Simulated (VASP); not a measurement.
# SbPdS (P2_13) in VASP: single point with r2SCAN

Aim: the single point of SbPdS with r2SCAN.

Program: VASP 6.6.1. These are calculated values, not measurements. Logs are shortened: lines on timing, memory, paths and dates and some standing lists are left out, and cuts for length are marked.

## Step 1: The cell of the first run

The structure is cubic, space group P2_13 (No. 198). Conventional cell: a = 6.117 Å, b = 6.117 Å, c = 6.117 Å, α = 90.00°, β = 90.00°, γ = 90.00°. Within 3.3 Å of Pd (site symmetry 3) lie 3 S at 2.53 Å and 3 Sb at 2.56 Å. Within 3.5 Å of Sb (site symmetry 3) lie 7 S at 2.55 to 3.47 Å and 3 Pd at 2.56 Å. S (site symmetry 3) has 3 Pd at 2.53 Å and 7 Sb at 2.55 to 3.47 Å within 3.5 Å.

## Step 2: Single point, r2SCAN

Contents of POSCAR:

```
SbPdS
1.0
    6.1166830000      0.0000000000      0.0000000000
    0.0000000000      6.1166830000      0.0000000000
    0.0000000000      0.0000000000      6.1166830000
Pd Sb S
4 4 4
Direct
    0.2539000000      0.7461000000      0.2461000000
    0.2461000000      0.2539000000      0.7461000000
    0.7539000000      0.7539000000      0.7539000000
    0.7461000000      0.2461000000      0.2539000000
    0.1267700000      0.1267700000      0.1267700000
    0.3732300000      0.8732300000      0.6267700000
    0.6267700000      0.3732300000      0.8732300000
    0.8732300000      0.6267700000      0.3732300000
    0.6323200000      0.8676800000      0.1323200000
    0.8676800000      0.1323200000      0.6323200000
    0.1323200000      0.6323200000      0.8676800000
    0.3676800000      0.3676800000      0.3676800000
```

Contents of INCAR.step1:

```
  PREC = Accurate
  ENCUT = 520
  ISMEAR = 1
  SIGMA = 0.1605
  LREAL = False
  LASPH = True
  NELM = 100
  NBANDS = 54
  GGA = PE
  ALGO = Normal
  EDIFF = 1E-4
  LWAVE = True
  LCHARG = False
```

Contents of INCAR.step2:

```
  PREC = Accurate
  ENCUT = 520
  EDIFF = 1E-7
  ISMEAR = 1
  SIGMA = 0.1605
  LREAL = False
  LASPH = True
  NELM = 100
  ALGO = Normal
  ISIF = 2
  LWAVE = False
  LCHARG = True
  METAGGA = R2SCAN
  LMIXTAU = True
  LELF = True
  LVHAR = True
  NBANDS = 54
  ISTART = 1
```

Contents of KPOINTS:

```
Automatic mesh
0
Gamma
  6 6 6
```

Potentials or basis: VASP PAW PBE potentials, release 64 (Pd, Sb, S).

The run is started by

```
$ cat potpaw_PBE.64/Pd/POTCAR potpaw_PBE.64/Sb/POTCAR potpaw_PBE.64/S/POTCAR > POTCAR
$ cp INCAR.step1 INCAR
$ mpirun -np 1 vasp_std > vasp.out
$ cp INCAR.step2 INCAR
$ mpirun -np 1 vasp_std > vasp.out
```

OUTCAR:

```text
PREC = Accurate
   ENCUT = 520
   EDIFF = 1E-7
   ISMEAR = 1
   LREAL = False
   LASPH = True
   NELM = 100
   ISIF = 2
   METAGGA = R2SCAN
   ISTART = 1

 ion  position               nearest neighbor table
   1  0.254  0.746  0.246-   9 2.53  11 2.53  12 2.53   5 2.56   6 2.56   8 2.56
   2  0.246  0.254  0.746-  10 2.53  11 2.53  12 2.53   5 2.56   6 2.56   7 2.56
   3  0.754  0.754  0.754-   9 2.53  10 2.53  11 2.53   6 2.56   7 2.56   8 2.56
   4  0.746  0.246  0.254-   9 2.53  10 2.53  12 2.53   5 2.56   7 2.56   8 2.56
   5  0.127  0.127  0.127-  12 2.55   2 2.56   4 2.56   1 2.56   7 3.75   6 3.75   6 3.75   7 3.75
                             8 3.75   8 3.75
   6  0.373  0.873  0.627-  11 2.55   2 2.56   3 2.56   1 2.56   8 3.75   5 3.75   5 3.75   8 3.75
                             7 3.75   7 3.75
   7  0.627  0.373  0.873-  10 2.55   3 2.56   4 2.56   2 2.56   8 3.75   5 3.75   8 3.75   5 3.75
                             6 3.75   6 3.75
   8  0.873  0.627  0.373-   9 2.55   3 2.56   4 2.56   1 2.56   7 3.75   6 3.75   7 3.75   6 3.75
                             5 3.75   5 3.75
   9  0.632  0.868  0.132-   1 2.53   3 2.53   4 2.53   8 2.55
  10  0.868  0.132  0.632-   2 2.53   3 2.53   4 2.53   7 2.55
  11  0.132  0.632  0.868-   1 2.53   2 2.53   3 2.53   6 2.55
  12  0.368  0.368  0.368-   1 2.53   2 2.53   4 2.53   5 2.55

  LATTYP: Found a simple cubic cell.
 ALAT       =     6.1166830000

  Lattice vectors:

 A1 = (   6.1166830000,   0.0000000000,   0.0000000000)
 A2 = (   0.0000000000,   6.1166830000,   0.0000000000)
 A3 = (   0.0000000000,   0.0000000000,   6.1166830000)

Analysis of symmetry for initial positions (statically):
=====================================================================
 Subroutine PRICEL returns:
 Original cell was already a primitive cell.

 Routine SETGRP: Setting up the symmetry group for a
 simple cubic supercell.

 Subroutine GETGRP returns: Found 12 space group operations
 (whereof  3 operations were pure point group operations)
 out of a pool of 48 trial point group operations.

The static configuration has the point symmetry C_3 .
 The point group associated with its full space group is T   .

Analysis of symmetry for dynamics (positions and initial velocities):
=====================================================================
 Subroutine PRICEL returns:
 Original cell was already a primitive cell.

 Routine SETGRP: Setting up the symmetry group for a
 simple cubic supercell.

 Subroutine GETGRP returns: Found 12 space group operations
 (whereof  3 operations were pure point group operations)
 out of a pool of 48 trial point group operations.

The dynamic configuration has the point symmetry C_3 .
 The point group associated with its full space group is T   .

 Subroutine INISYM returns: Found 12 space group operations
 (whereof  3 operations are pure point group operations),
 and found     1 'primitive' translations

----------------------------------------------------------------------------------------

                                     Primitive cell

  volume of cell :     228.8484

  direct lattice vectors                    reciprocal lattice vectors
     6.116683000  0.000000000  0.000000000     0.163487302  0.000000000  0.000000000
     0.000000000  6.116683000  0.000000000     0.000000000  0.163487302  0.000000000
     0.000000000  0.000000000  6.116683000     0.000000000  0.000000000  0.163487302

  length of vectors
     6.116683000  6.116683000  6.116683000     0.163487302  0.163487302  0.163487302

  position of ions in fractional coordinates (direct lattice)
     0.253900000  0.746100000  0.246100000
     0.246100000  0.253900000  0.746100000
     0.753900000  0.753900000  0.753900000
     0.746100000  0.246100000  0.253900000
     0.126770000  0.126770000  0.126770000
     0.373230000  0.873230000  0.626770000
     0.626770000  0.373230000  0.873230000
     0.873230000  0.626770000  0.373230000
     0.632320000  0.867680000  0.132320000
     0.867680000  0.132320000  0.632320000
     0.132320000  0.632320000  0.867680000
     0.367680000  0.367680000  0.367680000

  ion indices of the primitive-cell ions
   primitive index   ion index
                 1           1
                 2           2
                 3           3
                 4           4
                 5           5
                 6           6
                 7           7
                 8           8
                 9           9
                10          10
                11          11
                12          12

----------------------------------------------------------------------------------------

 KPOINTS: Automatic mesh

Automatic generation of k-mesh.
 Grid dimensions read from file:
 generate k-points for:    6    6    6

 Generating k-lattice:

  Cartesian coordinates                     Fractional coordinates (reciprocal lattice)
     0.027247884  0.000000000  0.000000000     0.166666667  0.000000000  0.000000000
     0.000000000  0.027247884  0.000000000     0.000000000  0.166666667  0.000000000
     0.000000000  0.000000000  0.027247884     0.000000000  0.000000000  0.166666667

  Length of vectors
     0.027247884  0.027247884  0.027247884

  Shift w.r.t. Gamma in fractional coordinates (k-lattice)
     0.000000000  0.000000000  0.000000000

 Subroutine IBZKPT returns following result:
 ===========================================

 Found     24 irreducible k-points:

 Following reciprocal coordinates:
            Coordinates               Weight
  0.000000  0.000000  0.000000      1.000000
  0.166667  0.000000  0.000000      6.000000
  0.333333  0.000000  0.000000      6.000000
  0.500000  0.000000  0.000000      3.000000
  0.166667  0.166667  0.000000     12.000000
  0.333333  0.166667  0.000000     12.000000
[... 16 lines left out ...]
  0.500000  0.500000  0.333333      6.000000
  0.500000  0.500000  0.500000      1.000000
   k-points           NKPTS =     24   k-points in BZ     NKDIM =     24   number of bands    NBANDS=     54
   number of dos      NEDOS =    301   number of ions     NIONS =     12
   total plane-waves  NPLWV = 110592
   dimension x,y,z NGX =    48 NGY =   48 NGZ =   48
   dimension x,y,z NGXF=    96 NGYF=   96 NGZF=   96
   ions per type =               4   4   4
   NGX,Y,Z   is equivalent  to a cutoff of  13.05, 13.05, 13.05 a.u.
   NGXF,Y,Z  is equivalent  to a cutoff of  26.09, 26.09, 26.09 a.u.
 SYSTEM =  unknown system
   PREC   = accura    normal or accurate (medium, high low for compatibility)
   ISTART =      1    job   : 0-new  1-cont  2-samecut
   ICHARG =      0    charge: 1-file 2-atom 10-const
   ISPIN  =      1    spin polarized calculation?
   LNONCOLLINEAR =      F non collinear calculations
   LSORBIT =      F    spin-orbit coupling
   LASPH  =      T    aspherical Exc in radial PAW
   ENCUT  =  520.0 eV  38.22 Ry    6.18 a.u.  11.37 11.37 11.37*2*pi/ulx,y,z
   NELM   =    100;   NELMIN=  2; NELMDL=  0     # of ELM steps
   EDIFF  = 0.1E-06   stopping-criterion for ELM
   LREAL  =      F    real-space projection
   EDIFFG = 0.1E-05   stopping-criterion for IOM
   NSW    =      0    number of steps for IOM
   IBRION =     -1    ionic relax: 0-MD 1-quasi-New 2-CG
   NFREE  =      0    steps in history (QN), initial steepest desc. (CG)
   ISIF   =      2    stress and relaxation
   ISYM   =      2    0-nonsym 1-usesym 2-fastsym
   POTIM  = 0.5000    time-step for ionic-motion
   TEBEG  =    0.0;   TEEND  =   0.0 temperature during run
   PSTRESS=    0.0 pullay stress
   NELECT =      84.0000    total number of electrons
   NUPDOWN=      -1.0000    fix difference up-down
   EMIN   =  10.00;   EMAX   =-10.00  energy-range for DOS
   EFERMI =   0.00;   METHOD = LEGACY
   ISMEAR =     1;   SIGMA  =   0.16  broadening in eV -4-tet -1-fermi 0-gaus
   EFERMI_NEDOS =   21; number of points for ismear=-14 and -15
   IALGO  =     38    algorithm
   IMIX   =      4    mixing-type and parameters
     AMIX     =   0.40;   BMIX     =  1.00
     AMIX_MAG =   1.60;   BMIX_MAG =  1.00
  volume/ion in A,a.u.               =      19.07       128.70
  Fermi-wavevector in a.u.,A,eV,Ry     =   1.172156  2.215053 18.693709  1.373949
  Thomas-Fermi vector in A             =   2.308589
   LORBIT       =      0    0 simple, 1 ext, 2 COOP (PROOUT), +10 PAW based schemes
   METAGGA = R2SCAN    functional components
   LHFCALC =     F    Hartree Fock is set to
   AEXX    =    0.0000 exact exchange contribution
   IVDW    =     0    specifies the selected vdW correction
   LEPSILON=     F    determine dielectric tensor
   LRPA    =     F    only Hartree local field effects (RPA)
 non-spin polarized calculation
 Methfessel and Paxton  Order N= 1 SIGMA  =   0.16
  energy-cutoff  :      520.00
  volume of cell :      228.85
 maximum number of plane-waves:      6187
 NGX is ok and might be reduce to    48
   NGX = 23   NGY = 23   NGZ = 23

 number of electron      84.0000004 magnetization

 Free energy of the ion-electron system (eV)
  ---------------------------------------------------
  ext. energy  EPLUGINS =         0.00000000
  ---------------------------------------------------
  free energy    TOTEN  =      -231.62330543 eV

  energy without entropy =     -231.62384241  energy(sigma->0) =     -231.62348442

 E-fermi :   8.9452     XC(G=0): -11.7118

 val. band max:        8.9155574069   @ k =  -0.3333   0.5000   0.0000
 cond. band min:       8.9468887712   @ k =   0.3333   0.3333   0.0000
 fundamental gap:      0.0313313643
 Fermi energy:         8.9452205479

 k-point     1 :       0.0000    0.0000    0.0000
  band No.  band energies     occupation
      1      -6.4558      2.00000
      2      -5.2372      2.00000
      3      -5.2372      2.00000
      4      -5.2372      2.00000
      5      -1.2665      2.00000
      6      -1.2665      2.00000
[... 46 lines left out ...]
     53      15.3891      0.00000
     54      15.3891      0.00000
[... 1309 lines left out ...]
     53      14.8750      0.00000
     54      14.8750      0.00000

------------------------ aborting loop because EDIFF is reached ----------------------------------------

  FORCE on cell =-STRESS in cart. coord.  units (eV):
  Direction    XX          YY          ZZ          XY          YZ          ZX
  --------------------------------------------------------------------------------------
  -------------------------------------------------------------------------------------
  Total       10.2353913     10.2353913     10.2353913      0.0000000      0.0000000     -0.0000000
  in kB       71.6584011     71.6584011     71.6584011      0.0000000      0.0000000     -0.0000000
  external PRESSURE =      71.6584011 kB  Pullay stress =       0.0000000 kB

 VOLUME and BASIS-vectors are now :
 -----------------------------------------------------------------------------
  energy-cutoff  :      520.00
  volume of cell :      228.85
      direct lattice vectors                 reciprocal lattice vectors
     6.116683000  0.000000000  0.000000000     0.163487302  0.000000000  0.000000000
     0.000000000  6.116683000  0.000000000     0.000000000  0.163487302  0.000000000
     0.000000000  0.000000000  6.116683000     0.000000000  0.000000000  0.163487302

 POSITION                                       TOTAL-FORCE (eV/Angst)
 -----------------------------------------------------------------------------------
      1.55303      4.56366      1.50532         0.431120     -0.431120     -0.431120
      1.50532      1.55303      4.56366        -0.431120      0.431120     -0.431120
      4.61137      4.61137      4.61137         0.431120      0.431120      0.431120
      4.56366      1.50532      1.55303        -0.431120     -0.431120      0.431120
      0.77541      0.77541      0.77541         0.326950      0.326950      0.326950
      2.28293      5.34127      3.83375        -0.326950     -0.326950      0.326950
      3.83375      2.28293      5.34127         0.326950     -0.326950     -0.326950
      5.34127      3.83375      2.28293        -0.326950      0.326950     -0.326950
      3.86770      5.30732      0.80936         0.254288     -0.254288      0.254288
      5.30732      0.80936      3.86770        -0.254288      0.254288      0.254288
      0.80936      3.86770      5.30732         0.254288      0.254288     -0.254288
      2.24898      2.24898      2.24898        -0.254288     -0.254288     -0.254288
 -----------------------------------------------------------------------------------
    total drift:                               -0.000000     -0.000000      0.000000

  FREE ENERGIE OF THE ION-ELECTRON SYSTEM (eV)
  ---------------------------------------------------
  free  energy   TOTEN  =      -231.6233054327 eV

  energy  without entropy=     -231.6238424089  energy(sigma->0) =     -231.62348442
```

Wall time 8.8 min (1 thread of Intel Xeon 6975P-C (Granite Rapids), shared host); peak memory 0.52 GiB.

What came out:

```
Free energy            : -231.6233 eV
Pressure               : 7.2 GPa
Largest force          : 0.747 eV/Å
Band gap on the k mesh : zero (bands 42 and 43 overlap by 1.10 eV)
```

Forces in eV/Å, atoms in the order of the input:
```
Pd   0.431 -0.431 -0.431
Pd  -0.431  0.431 -0.431
Pd   0.431  0.431  0.431
Pd  -0.431 -0.431  0.431
Sb   0.327  0.327  0.327
Sb  -0.327 -0.327  0.327
Sb   0.327 -0.327 -0.327
Sb  -0.327  0.327 -0.327
S    0.254 -0.254  0.254
S   -0.254  0.254  0.254
S    0.254  0.254 -0.254
S   -0.254 -0.254 -0.254
```

Levels at points of the mesh, in eV from the Fermi level:
```
           k point  band 40  band 41  band 42  band 43  band 44  band 45
(0.00, 0.00, 0.00)    -1.93    -0.76    -0.76    -0.76     0.99     2.07
(0.50, 0.00, 0.00)    -2.05    -0.30    -0.30     1.06     1.06     1.49
(0.50, 0.50, 0.00)    -1.60     0.35     0.35     0.41     0.41     1.00
(0.50, 0.50, 0.50)    -1.89    -0.65    -0.65    -0.65    -0.65     1.79
```

Caveat: the cell stands under pressure; the PAW data sets were made with another functional, which shifts forces and pressure a little; spin-orbit coupling is left out, which moves the levels of the heavy elements.

The gap in the log of VASP goes by the Fermi energy; the results here count the filled bands.